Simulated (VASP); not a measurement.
A convergence study with VASP on P (atoms displaced from the space group 64 structure): one setting is varied, all else stays as given below, so the limit is that of these other settings. The cell's lengths are 1 % over those of the tabulated start and one atom is moved, so it is off equilibrium.

```xyz
4
Lattice="1.6716 -5.2924 0.0000 1.6716 5.2924 0.0000 0.0000 0.0000 4.4238" Properties=species:S:1:pos:R:3 pbc="T T T"
P      1.6716     4.2159     4.0672
P      1.6716     1.0765     1.8553
P      1.6715    -1.0765     2.5685
P      1.7322    -4.2159     0.3566
```

All values below come from PBE GGA, VASP's PBE PAW potentials (set 64) (plane waves; VASP 6.6.1). The tightest run used: 1000 eV cut-off, 8×8×6 Γ-centred mesh, Gaussian smearing of 0.050 eV, potentials P.

The reference is ENCUT = 1000, which took about 9 core-minutes. Times come from single runs on busy shared machines, so they are rough: good to a factor of about 2.

Of the settings ENCUT = 150; ENCUT = 200; ENCUT = 250; ENCUT = 300; ENCUT = 350; ENCUT = 400; ENCUT = 450; ENCUT = 500; ENCUT = 550; ENCUT = 600; ENCUT = 650; ENCUT = 700; ENCUT = 750; ENCUT = 800; ENCUT = 850; ENCUT = 1000, which is the lowest that keeps the difference from the reference in the stress, largest component (GPa) within 0.1 from there on, and what does it cost?

ENCUT = 350; its cost over the reference is about 1/6.
```csv
setting,"difference in the stress, largest component (GPa)",cost over the reference
ENCUT = 150,4.19,about 1/20
ENCUT = 200,1.76,about 1/10
ENCUT = 250,0.70,about 1/9
ENCUT = 300,0.20,about 1/7
ENCUT = 350,0.03,about 1/6
ENCUT = 400,0.01,about 1/5
ENCUT = 450,0.01,about 1/4
ENCUT = 500,0.03,about 1/4
ENCUT = 550,0.02,about 1/3
ENCUT = 600,0.01,about 1/2
ENCUT = 650,0.00,about 1/2
ENCUT = 700,0.00,within a factor of 2
ENCUT = 750,0.00,within a factor of 2
ENCUT = 800,0.01,within a factor of 2
ENCUT = 850,0.01,within a factor of 2
ENCUT = 1000,0.00,reference
```

Left out are rungs that failed or repeat a setting and relaxations that didn't move; long series are thinned to 24 rows.

The compound is P in the black structure. The cell was not relaxed at this level, it is distorted from the ideal structure.
